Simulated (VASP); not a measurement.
OSZICAR of a VASP run on CuF (relaxed from the wurtzite structure, space group P6_3mc):

OSZICAR:
```
       N       E                     dE             d eps       ncg     rms          rms(c)
DAV:   1     0.386869750778E+03    0.38687E+03   -0.20648E+04  1896   0.318E+03
DAV:   2     0.318494112997E+02   -0.35502E+03   -0.33867E+03  1904   0.523E+02
DAV:   3    -0.163166936522E+02   -0.48166E+02   -0.46802E+02  2440   0.223E+02
DAV:   4    -0.176873345950E+02   -0.13706E+01   -0.13653E+01  2392   0.389E+01
DAV:   5    -0.176993572644E+02   -0.12023E-01   -0.12022E-01  2422   0.352E+00    0.111E+01
DAV:   6    -0.162209391081E+02    0.14784E+01   -0.18042E+01  2666   0.107E+02    0.665E+00
DAV:   7    -0.153979329862E+02    0.82301E+00   -0.41030E+00  2306   0.689E+01    0.188E+00
DAV:   8    -0.153976755714E+02    0.25741E-03   -0.34831E-01  2526   0.540E+00    0.991E-01
DAV:   9    -0.153776925870E+02    0.19983E-01   -0.16200E-02  2824   0.319E+00    0.148E-01
DAV:  10    -0.153778401140E+02   -0.14753E-03   -0.59333E-03  2832   0.109E+00    0.955E-02
DAV:  11    -0.153777120225E+02    0.12809E-03   -0.48076E-04  2986   0.497E-01    0.226E-02
DAV:  12    -0.153777201705E+02   -0.81479E-05   -0.11607E-04  2716   0.145E-01    0.993E-03
DAV:  13    -0.153777190806E+02    0.10899E-05   -0.37604E-06  1716   0.424E-02    0.106E-03
DAV:  14    -0.153777190586E+02    0.21941E-07   -0.37092E-07   978   0.942E-03
   1 F= -.86449209E+01 E0= -.86448772E+01  d E =-.864492E+01
```

Problem. Which electronic solver shows in the log?

Solution. It is blocked Davidson (ALGO = Normal, or the opening steps of other solvers). The INCAR had ALGO = Normal.

Problem. Can the final energy be trusted as converged?

Solution. Self-consistency was reached. It stopped with EDIFF = 1E-6, NELM = 100, NSW = 40 and EDIFFG = -0.02 after 1 ionic step (PBEsol GGA, plane waves, VASP's PBE PAW potentials (set 64)).

The structure was generated: CuF was put into the wurtzite type (P6_3mc), which need not be its known phase. This run is itself a relaxation under an external pressure of 30 GPa (PSTRESS = 300), so F and E0 in the last line include the pressure–volume term: they are enthalpies. The energy without that term is the -15.378 eV of the last DAV line.
